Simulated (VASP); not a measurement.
Level of theory: PBE GGA, VASP's PBE PAW potentials (set 64) (plane waves; VASP 6.6.1).

A VASP calculation is set up with these files.

File POSCAR:
```
ZrCu
3.252660
  1.0000000000   0.0000000000   0.0000000000
  0.0000000000   1.0000000000   0.0000000000
  0.0000000000   0.0000000000   1.0000000000
Zr Cu
1 1
Direct
  0.5000000000   0.5000000000   0.5000000000
  0.0000000000   0.0000000000   0.0000000000
```

### KPOINTS
```
Automatic mesh
0
Gamma
10 10 10
0 0 0
```

INCAR:
```
LWAVE  =  F
EDIFF  =  1E-6   ! SCF stop (eV)
LMAXMIX  =  4   ! l cut-off of mixed one-centre charges
NELM  =  100
GGA  =  PE   ! PBE
SYSTEM  =  ZrCu
ISIF  =  2   ! forces and stress, cell fixed
LASPH  =  T
ISMEAR  =  1   ! Methfessel-Paxton
ALGO  =  Normal   ! blocked Davidson
ENCUT  =  800   ! plane-wave cut-off (eV)
LREAL  =  F   ! projection in real space or not
SIGMA  =  0.1   ! width (eV)
PREC  =  Accurate
LCHARG  =  F
```

POTCAR, in this order: Zr_sv Cu (PBE.64 set). Program: vasp_std.

**Question.** What will the output report for the number of irreducible k-points (NKPTS), number of bands (NBANDS), largest plane-wave count, number of space-group operations, FFT grid (NGX, NGY, NGZ)?

**Answer.** 
The number of irreducible k-points (NKPTS) is 56 and the number of bands (NBANDS) comes out as 15. The largest plane-wave count is 1800. The number of space-group operations comes out as 48. The FFT grid (NGX, NGY, NGZ) is 30 × 30 × 30.

The structure comes from a computed database's ZrCu entry (Pm-3m); how it stands against other phases isn't given here. The cell was not relaxed at this level. The run is one of a series of settings (ENCUT = 800 against the base run), some of them coarse on purpose. The electron count is odd and the run is not spin-polarised, which forces a metal.
